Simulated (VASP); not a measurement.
# CrCdNi2S4 (I-42m) in VASP: single point with r2SCAN

Aim: the single point of CrCdNi2S4 with r2SCAN.

Program: VASP 6.6.1. These are calculated values, not measurements. Logs are shortened: lines on timing, memory, paths and dates and some standing lists are left out, and cuts for length are marked.

### 1 The structure

The structure is tetragonal, space group I-42m (No. 121). The conventional cell has a = 5.356 Å, b = 5.356 Å, c = 10.424 Å, α = 90.00°, β = 90.00°, γ = 90.00°. Cd (site symmetry -42m) is surrounded by 4 S at 2.43 Å. Cr (site symmetry -42m) has 4 S at 2.31 Å as nearest neighbours. Ni (site symmetry -4) is surrounded by 4 S at 2.23 Å. S (site symmetry m) has 2 Ni at 2.23 Å and 1 Cr at 2.31 Å and 1 Cd at 2.43 Å as nearest neighbours.

The cell was built by a generator and needn't be a form met in nature.

### 2 Single point, r2SCAN

Input file POSCAR:

```
CrCdNi2S4
1.0
    0.0000000000      5.3557252200      0.0000000000
    5.3557252200      0.0000000000      0.0000000000
    2.6778626100      2.6778626100     -5.2119417600
Cd Cr Ni S
1 1 2 4
Direct
    0.0000000000      0.0000000000      0.0000000000
    0.5000000000      0.5000000000      0.0000000000
    0.2500000000      0.7500000000      0.5000000000
    0.7500000000      0.2500000000      0.5000000000
    0.6034200000      0.6034200000      0.2735600000
    0.3965800000      0.8769800000      0.7264400000
    0.1230200000      0.1230200000      0.2735600000
    0.8769800000      0.3965800000      0.7264400000
```

Input file INCAR.step1:

```
SYSTEM = CrCdNi2S4
PREC = Accurate
ENCUT = 520
ISMEAR = -1
SIGMA = 0.1
LREAL = .FALSE.
LASPH = .TRUE.
NELM = 100
NBANDS = 44
GGA = PE
ALGO = Normal
EDIFF = 1E-4
LWAVE = .TRUE.
LCHARG = .FALSE.
```

Input file INCAR.step2:

```
SYSTEM = CrCdNi2S4
PREC = Accurate
ENCUT = 520
EDIFF = 1E-6
ISMEAR = -1
SIGMA = 0.1
LREAL = .FALSE.
LASPH = .TRUE.
NELM = 100
ALGO = Normal
ISIF = 2
LWAVE = .FALSE.
LCHARG = .FALSE.
METAGGA = R2SCAN
LMIXTAU = .TRUE.
NBANDS = 44
ISTART = 1
```

Input file KPOINTS:

```
Automatic mesh
0
G
  5 5 5
  0 0 0
```

Potentials or basis: VASP PAW PBE potentials, release 64 (Cd, Cr_pv, Ni, S).

The run is started by

```console
cat potpaw_PBE.64/Cd/POTCAR potpaw_PBE.64/Cr_pv/POTCAR potpaw_PBE.64/Ni/POTCAR potpaw_PBE.64/S/POTCAR > POTCAR
cp INCAR.step1 INCAR
mpirun -np 1 vasp_std > vasp.out
cp INCAR.step2 INCAR
mpirun -np 1 vasp_std > vasp.out
```

OUTCAR:

```text
SYSTEM = CrCdNi2S4
   PREC = Accurate
   ENCUT = 520
   EDIFF = 1E-6
   ISMEAR = -1
   LREAL = .FALSE.
   LASPH = .TRUE.
   NELM = 100
   ISIF = 2
   METAGGA = R2SCAN
   ISTART = 1

 ion  position               nearest neighbor table
   1  0.000  0.000  0.000-   5 2.43   6 2.43   7 2.43   8 2.43
   2  0.500  0.500  0.000-   5 2.31   6 2.31   7 2.31   8 2.31
   3  0.250  0.750  0.500-   5 2.23   7 2.23   8 2.23   6 2.23
   4  0.750  0.250  0.500-   5 2.23   6 2.23   7 2.23   8 2.23
   5  0.603  0.603  0.274-   3 2.23   4 2.23   2 2.31   1 2.43
   6  0.397  0.877  0.726-   4 2.23   3 2.23   2 2.31   1 2.43
   7  0.123  0.123  0.274-   3 2.23   4 2.23   2 2.31   1 2.43
   8  0.877  0.397  0.726-   3 2.23   4 2.23   2 2.31   1 2.43

  LATTYP: Found a body centered tetragonal cell.
 ALAT       =     5.3557252200
 C/A-ratio  =     1.9463066330

  Lattice vectors:

 A1 = (  -2.6778626100,   2.6778626100,   5.2119417600)
 A2 = (   2.6778626100,  -2.6778626100,   5.2119417600)
 A3 = (   2.6778626100,   2.6778626100,  -5.2119417600)

Analysis of symmetry for initial positions (statically):
=====================================================================
 Subroutine PRICEL returns:
 Original cell was already a primitive cell.

 Routine SETGRP: Setting up the symmetry group for a
 body centered tetragonal supercell.

 Subroutine GETGRP returns: Found  8 space group operations
 (whereof  8 operations were pure point group operations)
 out of a pool of 16 trial point group operations.

The static configuration has the point symmetry D_2d.

Analysis of symmetry for dynamics (positions and initial velocities):
=====================================================================
 Subroutine PRICEL returns:
 Original cell was already a primitive cell.

 Routine SETGRP: Setting up the symmetry group for a
 body centered tetragonal supercell.

 Subroutine GETGRP returns: Found  8 space group operations
 (whereof  8 operations were pure point group operations)
 out of a pool of 16 trial point group operations.

The dynamic configuration has the point symmetry D_2d.

 Subroutine INISYM returns: Found  8 space group operations
 (whereof  8 operations are pure point group operations),
 and found     1 'primitive' translations

----------------------------------------------------------------------------------------

                                     Primitive cell

  volume of cell :     149.4983

  direct lattice vectors                    reciprocal lattice vectors
     0.000000000  5.355725220  0.000000000     0.000000000  0.186716077  0.095933536
     5.355725220  0.000000000  0.000000000     0.186716077  0.000000000  0.095933536
     2.677862610  2.677862610 -5.211941760     0.000000000  0.000000000 -0.191867071

  length of vectors
     5.355725220  5.355725220  6.442533137     0.209919357  0.209919357  0.191867071

  position of ions in fractional coordinates (direct lattice)
     0.000000000  0.000000000  0.000000000
     0.500000000  0.500000000  0.000000000
     0.250000000  0.750000000  0.500000000
     0.750000000  0.250000000  0.500000000
     0.603420000  0.603420000  0.273560000
     0.396580000  0.876980000  0.726440000
     0.123020000  0.123020000  0.273560000
     0.876980000  0.396580000  0.726440000

  ion indices of the primitive-cell ions
   primitive index   ion index
                 1           1
                 2           2
                 3           3
                 4           4
                 5           5
                 6           6
                 7           7
                 8           8

----------------------------------------------------------------------------------------

 KPOINTS: Automatic mesh

Automatic generation of k-mesh.
 Grid dimensions read from file:
 generate k-points for:    5    5    5

 Generating k-lattice:

  Cartesian coordinates                     Fractional coordinates (reciprocal lattice)
     0.000000000  0.037343215  0.019186707     0.200000000  0.000000000 -0.000000000
     0.037343215  0.000000000  0.019186707     0.000000000  0.200000000 -0.000000000
     0.000000000  0.000000000 -0.038373414     0.000000000  0.000000000  0.200000000

  Length of vectors
     0.041983871  0.041983871  0.038373414

  Shift w.r.t. Gamma in fractional coordinates (k-lattice)
     0.000000000  0.000000000  0.000000000

 Subroutine IBZKPT returns following result:
 ===========================================

 Found     18 irreducible k-points:

 Following reciprocal coordinates:
            Coordinates               Weight
  0.000000  0.000000  0.000000      1.000000
  0.200000  0.000000 -0.000000      8.000000
  0.400000  0.000000 -0.000000      8.000000
  0.200000  0.200000 -0.000000      8.000000
  0.400000  0.200000 -0.000000     16.000000
 -0.400000  0.200000 -0.000000     16.000000
[... 10 lines left out ...]
  0.000000  0.000000  0.400000      2.000000
 -0.200000  0.000000  0.400000      4.000000
   k-points           NKPTS =     18   k-points in BZ     NKDIM =     18   number of bands    NBANDS=     44
   number of dos      NEDOS =    301   number of ions     NIONS =      8
   total plane-waves  NPLWV =  76800
   dimension x,y,z NGX =    40 NGY =   40 NGZ =   48
   dimension x,y,z NGXF=    80 NGYF=   80 NGZF=   96
   ions per type =               1   1   2   4
   NGX,Y,Z   is equivalent  to a cutoff of  12.42, 12.42, 12.39 a.u.
   NGXF,Y,Z  is equivalent  to a cutoff of  24.83, 24.83, 24.77 a.u.
 SYSTEM =  CrCdNi2S4
   PREC   = accura    normal or accurate (medium, high low for compatibility)
   ISTART =      1    job   : 0-new  1-cont  2-samecut
   ICHARG =      0    charge: 1-file 2-atom 10-const
   ISPIN  =      1    spin polarized calculation?
   LNONCOLLINEAR =      F non collinear calculations
   LSORBIT =      F    spin-orbit coupling
   LASPH  =      T    aspherical Exc in radial PAW
   ENCUT  =  520.0 eV  38.22 Ry    6.18 a.u.   9.96  9.96 11.98*2*pi/ulx,y,z
   NELM   =    100;   NELMIN=  2; NELMDL=  0     # of ELM steps
   EDIFF  = 0.1E-05   stopping-criterion for ELM
   LREAL  =      F    real-space projection
   EDIFFG = 0.1E-04   stopping-criterion for IOM
   NSW    =      0    number of steps for IOM
   IBRION =     -1    ionic relax: 0-MD 1-quasi-New 2-CG
   NFREE  =      0    steps in history (QN), initial steepest desc. (CG)
   ISIF   =      2    stress and relaxation
   ISYM   =      2    0-nonsym 1-usesym 2-fastsym
   POTIM  = 0.5000    time-step for ionic-motion
   TEBEG  =    0.0;   TEEND  =   0.0 temperature during run
   PSTRESS=    0.0 pullay stress
   NELECT =      68.0000    total number of electrons
   NUPDOWN=      -1.0000    fix difference up-down
   EMIN   =  10.00;   EMAX   =-10.00  energy-range for DOS
   EFERMI =   0.00;   METHOD = LEGACY
   ISMEAR =    -1;   SIGMA  =   0.10  broadening in eV -4-tet -1-fermi 0-gaus
   EFERMI_NEDOS =   21; number of points for ismear=-14 and -15
   IALGO  =     38    algorithm
   IMIX   =      4    mixing-type and parameters
     AMIX     =   0.40;   BMIX     =  1.00
     AMIX_MAG =   1.60;   BMIX_MAG =  1.00
  volume/ion in A,a.u.               =      18.69       126.11
  Fermi-wavevector in a.u.,A,eV,Ry     =   1.259019  2.379202 21.567001  1.585130
  Thomas-Fermi vector in A             =   2.392600
   LORBIT       =      0    0 simple, 1 ext, 2 COOP (PROOUT), +10 PAW based schemes
   METAGGA = R2SCAN    functional components
   LHFCALC =     F    Hartree Fock is set to
   AEXX    =    0.0000 exact exchange contribution
   IVDW    =     0    specifies the selected vdW correction
   LEPSILON=     F    determine dielectric tensor
   LRPA    =     F    only Hartree local field effects (RPA)
 non-spin polarized calculation
  energy-cutoff  :      520.00
  volume of cell :      149.50
 maximum number of plane-waves:      4055
   NGX = 19   NGY = 19   NGZ = 23

 number of electron      67.9999999 magnetization

 Free energy of the ion-electron system (eV)
  ---------------------------------------------------
  ext. energy  EPLUGINS =         0.00000000
  ---------------------------------------------------
  free energy    TOTEN  =       -94.05736425 eV

  energy without entropy =      -93.83811881  energy(sigma->0) =      -93.94774153

 E-fermi :   4.8336     XC(G=0): -10.7806

 val. band max:        4.7736457190   @ k =  -0.4000   0.4000   0.0000
 cond. band min:       4.8626526278   @ k =   0.2000   0.2000  -0.0000
 fundamental gap:      0.0890069088
 Fermi energy:         4.8335874681

 k-point     1 :       0.0000    0.0000    0.0000
  band No.  band energies     occupation
      1     -40.1662      2.00000
      2     -40.1462      2.00000
      3     -40.1462      2.00000
      4     -10.1702      2.00000
      5      -8.9893      2.00000
      6      -8.9893      2.00000
[... 36 lines left out ...]
     43       9.9663      0.00000
     44      11.0023      0.00000

 k-point     2 :       0.2000    0.0000   -0.0000
  band No.  band energies     occupation
      1     -40.1662      2.00000
      2     -40.1462      2.00000
      3     -40.1462      2.00000
      4     -10.0465      2.00000
      5      -9.0762      2.00000
      6      -9.0142      2.00000
[... 36 lines left out ...]
     43      10.3075      0.00000
     44      10.4845      0.00000

 k-point     3 :       0.4000    0.0000   -0.0000
  band No.  band energies     occupation
      1     -40.1662      2.00000
      2     -40.1462      2.00000
      3     -40.1462      2.00000
      4      -9.7263      2.00000
      5      -9.3441      2.00000
      6      -9.0400      2.00000
[... 694 lines left out ...]
     43       9.1457      0.00000
     44       9.2817      0.00000

 k-point    18 :      -0.2000    0.0000    0.4000
  band No.  band energies     occupation
      1     -40.1662      2.00000
      2     -40.1462      2.00000
      3     -40.1462      2.00000
      4      -9.6857      2.00000
      5      -9.3522      2.00000
      6      -9.1105      2.00000
[... 36 lines left out ...]
     43       9.4773      0.00000
     44      10.1708      0.00000

------------------------ aborting loop because EDIFF is reached ----------------------------------------

  FORCE on cell =-STRESS in cart. coord.  units (eV):
  Direction    XX          YY          ZZ          XY          YZ          ZX
  --------------------------------------------------------------------------------------
  -------------------------------------------------------------------------------------
  Total       -3.4476460     -3.4476460     -3.5339978      0.0000000      0.0000000      0.0000000
  in kB      -36.9485260    -36.9485260    -37.8739616      0.0000000      0.0000000      0.0000000
  external PRESSURE =     -37.2570045 kB  Pullay stress =       0.0000000 kB

 VOLUME and BASIS-vectors are now :
 -----------------------------------------------------------------------------
  energy-cutoff  :      520.00
  volume of cell :      149.50
      direct lattice vectors                 reciprocal lattice vectors
     0.000000000  5.355725220  0.000000000     0.000000000  0.186716077  0.095933536
     5.355725220  0.000000000  0.000000000     0.186716077  0.000000000  0.095933536
     2.677862610  2.677862610 -5.211941760     0.000000000  0.000000000 -0.191867071

 POSITION                                       TOTAL-FORCE (eV/Angst)
 -----------------------------------------------------------------------------------
      0.00000      0.00000      0.00000        -0.000000      0.000000      0.000000
      2.67786      2.67786      0.00000        -0.000000      0.000000      0.000000
      5.35573      2.67786     -2.60597        -0.000000      0.000000      0.000000
      2.67786      5.35573     -2.60597        -0.000000      0.000000      0.000000
      3.96431      3.96431     -1.42578        -1.322656     -1.322656      0.143534
      6.64217      4.06928     -3.78616        -1.322656      1.322656     -0.143534
      1.39142      1.39142     -1.42578         1.322656      1.322656      0.143534
      4.06928      6.64217     -3.78616         1.322656     -1.322656     -0.143534
 -----------------------------------------------------------------------------------
    total drift:                               -0.000754     -0.000754      0.000549

  FREE ENERGIE OF THE ION-ELECTRON SYSTEM (eV)
  ---------------------------------------------------
  free  energy   TOTEN  =       -94.0573642491 eV

  energy  without entropy=      -93.8381188120  energy(sigma->0) =      -93.94774153
```

Wall time 17 min (1 thread of Intel Xeon Platinum 8259CL at 2.50GHz (Skylake/Cascade Lake), shared host); peak memory 0.37 GiB.

What came out:

```
Free energy            : -94.0574 eV
Pressure               : -3.7 GPa
Largest force          : 1.876 eV/Å
Band gap on the k mesh : none (metal or under the smearing width)
```

Forces on the atoms (eV/Å):
```
Cd   0.000  0.000  0.000
Cr   0.000  0.000  0.000
Ni   0.000  0.000  0.000
Ni   0.000  0.000  0.000
S   -1.323 -1.323  0.144
S   -1.323  1.323 -0.144
S    1.323  1.323  0.144
S    1.323 -1.323 -0.144
```

Caveat: the PAW data sets were made with another functional, which shifts forces and pressure a little; the run has no spin polarisation.
